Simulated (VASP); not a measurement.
Given:

```
BN
1.0
    1.27317    -2.20520     0.00000
    1.27317     2.20520     0.00000
    0.00000     0.00000     4.21165
B N
2 2
Direct
  0.66667   0.33333   0.50022
  0.33333   0.66667   0.00022
  0.66667   0.33333   0.87478
  0.33333   0.66667   0.37478
```

These are r2SCAN meta-GGA, VASP's PBE PAW potentials (set 64) (plane waves; VASP) values and carry that method's errors. Numerical set-up: 600 eV cut-off, 18×18×8 Γ-centred mesh, Gaussian smearing of 0.050 eV, potentials B N.

Each row applies one change to this cell, which was relaxed at other settings and keeps the small stress of the first row; at a fixed cut-off the stress holds a Pulay part, so it need not integrate to ΔE exactly. Stress is in GPa, positive when the cell is compressed; gaps are those on the k-mesh, and 0.00 means metallic.

```tsv
change	ΔE (meV/atom)	σxx	σyy	σzz	largest shear component, with its sign (GPa)	gap (eV)
none	0.0	0.16	0.16	0.16	0.00	5.72
isotropic strain of +0.5 % with the ions relaxed	1.4	-5.59	-5.59	-5.65	0.00	5.75
isotropic strain of -0.5 % with the ions relaxed	1.9	6.10	6.10	6.19	0.00	5.69
isotropic strain of +1.0 % with the ions relaxed	5.9	-10.94	-10.94	-11.03	0.00	5.78
isotropic strain of -1.0 % with the ions relaxed	7.1	12.48	12.48	12.67	0.00	5.66
isotropic strain of +1.5 % with the ions relaxed	13.4	-15.98	-15.98	-16.08	0.00	5.80
isotropic strain of -1.5 % with the ions relaxed	15.9	19.24	19.24	19.55	0.00	5.63
isotropic strain of +2.0 % with the ions relaxed	23.8	-20.72	-20.72	-20.81	0.00	5.83
isotropic strain of -2.0 % with the ions relaxed	28.3	26.40	26.40	26.86	0.00	5.60
isotropic strain of +2.5 % with the ions relaxed	37.0	-25.18	-25.18	-25.25	0.00	5.85
isotropic strain of -2.5 % with the ions relaxed	44.5	33.97	33.97	34.62	0.00	5.57
isotropic strain of +3.0 % with the ions relaxed	52.8	-29.38	-29.38	-29.39	0.00	5.87
isotropic strain of -3.0 % with the ions relaxed	64.7	41.98	41.98	42.84	0.00	5.53
```

Failed runs are left out, and for metals the shear rows, which the mesh's noise covers.

The compound is BN in the wurtzite structure, a metastable high-pressure form.
